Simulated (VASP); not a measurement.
Level of theory: vdW-DF-cx, VASP's PBE PAW potentials (set 64) (plane waves; VASP).

VASP input:

File POSCAR:
```
Ni3Fe
1
    3.4956609692     0.0000000000    -0.0000000000
    0.0000000000     3.4956609692     0.0000000000
   -0.0000000000     0.0000000000     3.4956609692
Fe Ni
1 3
Direct
  0.0000000000   0.0000000000   0.0000000000
  0.0000000000   0.5000000000   0.5000000000
  0.5000000000   0.0000000000   0.5000000000
  0.5000000000   0.5000000000   0.0000000000
```

**KPOINTS**
```
k-points along high-symmetry lines
15
Line-mode
Reciprocal
  0.000000   0.000000   0.000000 ! GAMMA
  0.000000   0.500000   0.000000 ! X

  0.000000   0.500000   0.000000 ! X
  0.500000   0.500000   0.000000 ! M

  0.500000   0.500000   0.000000 ! M
  0.000000   0.000000   0.000000 ! GAMMA

  0.000000   0.000000   0.000000 ! GAMMA
  0.500000   0.500000   0.500000 ! R

  0.500000   0.500000   0.500000 ! R
  0.000000   0.500000   0.000000 ! X

  0.500000   0.500000   0.500000 ! R
  0.500000   0.500000   0.000000 ! M
```

### INCAR
```
AGGAC  =  0.0
ALGO  =  Normal
EDIFF  =  1E-7
ENCUT  =  520
GGA  =  CX
ICHARG  =  11
ISMEAR  =  0
ISPIN  =  2
LASPH  =  .TRUE.
LCHARG  =  .FALSE.
LMAXMIX  =  4
LORBIT  =  11
LREAL  =  .FALSE.
LUSE_VDW  =  .TRUE.
LWAVE  =  .FALSE.
MAGMOM  =  2.8 3*0.6
NELM  =  100
PREC  =  Accurate
SIGMA  =  0.05
SYSTEM  =  Ni3Fe
```

POTCAR, in this order: Fe Ni (PBE.64 set). Program: vasp_std. Read from the step before: CHGCAR.

The resulting files:

File OUTCAR:
```
 ion  position               nearest neighbor table
   1  0.000  0.000  0.000-   2 2.47   3 2.47   4 2.47   2 2.47   3 2.47   2 2.47   4 2.47   2 2.47
                             3 2.47   4 2.47   3 2.47   4 2.47
   2  0.000  0.500  0.500-   1 2.47   3 2.47   4 2.47   1 2.47   4 2.47   1 2.47   3 2.47   1 2.47
                             3 2.47   4 2.47   4 2.47   3 2.47
   3  0.500  0.000  0.500-   1 2.47   2 2.47   4 2.47   1 2.47   4 2.47   2 2.47   4 2.47   4 2.47
                             1 2.47   2 2.47   1 2.47   2 2.47
   4  0.500  0.500  0.000-   1 2.47   2 2.47   3 2.47   2 2.47   3 2.47   1 2.47   3 2.47   3 2.47
                             1 2.47   2 2.47   2 2.47   1 2.47
  LATTYP: Found a simple cubic cell.
 ALAT       =     3.4956609692
 Subroutine PRICEL returns:
 Original cell was already a primitive cell.
 Subroutine GETGRP returns: Found 48 space group operations
The static configuration has the point symmetry O_h .
The dynamic configuration has the point symmetry O_h .
The overall configuration has the point symmetry O_h .
 Subroutine INISYM returns: Found 48 space group operations
   k-points           NKPTS =     90   k-points in BZ     NKDIM =     90   number of bands    NBANDS=     25
   number of dos      NEDOS =    301   number of ions     NIONS =      4
   total plane-waves  NPLWV =  21952
   dimension x,y,z NGX =    28 NGY =   28 NGZ =   28
   dimension x,y,z NGXF=    56 NGYF=   56 NGZF=   56
   ions per type =               1   3
   PREC   = accura    normal or accurate (medium, high low for compatibility)
...
```

**OSZICAR**
```
       N       E                     dE             d eps       ncg     rms          rms(c)
DAV:   1     0.245758913135E+03    0.24576E+03   -0.17831E+04  9240   0.219E+03
DAV:   2    -0.113447835540E+01   -0.24689E+03   -0.23824E+03  9112   0.367E+02
DAV:   3    -0.136455086161E+02   -0.12511E+02   -0.11838E+02  9262   0.114E+02
DAV:   4    -0.138258181000E+02   -0.18031E+00   -0.17978E+00 10064   0.134E+01
DAV:   5    -0.138310459674E+02   -0.52279E-02   -0.52274E-02 12497   0.181E+00
DAV:   6    -0.138311730320E+02   -0.12706E-03   -0.12706E-03 10727   0.262E-01
DAV:   7    -0.138311760162E+02   -0.29842E-05   -0.29837E-05 12625   0.359E-02
DAV:   8    -0.138311760439E+02   -0.27690E-07   -0.28119E-07  7948   0.430E-03
   1 F= -.13831176E+02 E0= -.13828917E+02  d E =-.451873E-02  mag=     4.5928
```

OUTCAR:
```



 magnetization (x)

# of ion       s       p       d       tot
------------------------------------------
    1        0.008   0.006   2.819   2.832
    2       -0.019  -0.033   0.719   0.668
    3       -0.019  -0.033   0.719   0.668
    4       -0.019  -0.033   0.719   0.668
--------------------------------------------------
tot         -0.048  -0.092   4.976   4.835
```
(Selected blocks of OUTCAR.)

**OUTCAR**
```
 val. band max:        9.0182509671   @ k =   0.3214   0.3214   0.3214

 cond. band min:       9.0198230518   @ k =   0.1786   0.1786   0.0000



 spin component 1

 k-point     1 :       0.0000    0.0000    0.0000
  band No.  band energies     occupation
      1      -0.3990      1.00000
      2       3.4831      1.00000
      3       3.4831      1.00000
      4       4.1029      1.00000
      5       4.2418      1.00000
      6       4.2418      1.00000
      7       4.2418      1.00000
      8       6.2192      1.00000
      9       6.2192      1.00000
     10       6.2192      1.00000
     11       7.3348      1.00000
     12       7.3348      1.00000
     13       8.1693      1.00000
     14       8.1693      1.00000
     15       8.1995      1.00000
     16       8.3391      1.00000
     17       8.3391      1.00000
     18       8.3391      1.00000
     19       8.4084      1.00000
     20       8.4084      1.00000
     21       8.4084      1.00000
     22      11.2357      0.00000
     23      11.2357      0.00000
     24      11.2357      0.00000
     25      18.1988      0.00000

 k-point     2 :       0.0000    0.0357    0.0000
  band No.  band energies     occupation
      1      -0.3820      1.00000
      2       3.4891      1.00000
      3       3.4916      1.00000
      4       4.1094      1.00000
      5       4.2471      1.00000
      6       4.2479      1.00000
      7       4.2479      1.00000
      8       6.2128      1.00000
      9       6.2241      1.00000
     10       6.2241      1.00000
     11       7.3283      1.00000
     12       7.3369      1.00000
     13       8.1612      1.00000
     14       8.1652      1.00000
     15       8.1938      1.00000
     16       8.3062      1.00000
     17       8.3062      1.00000
     18       8.3391      1.00000
     19       8.3864      1.00000
     20       8.3864      1.00000
     21       8.4084      1.00000
     22      11.1418      0.00000
...
```

The density is held fixed in this step and the k-points lie only on high-symmetry lines, so its total energy and stress have no physical meaning. The Fermi level, occupations and magnetic moments are also skewed by this sampling and should be taken from the self-consistent run on a full mesh. The compound is a metal: the valence and conduction band edges printed here only separate mostly filled from mostly empty states and are no band gap.

The compound is Ni3Fe in the L1_2 structure. It was relaxed first.
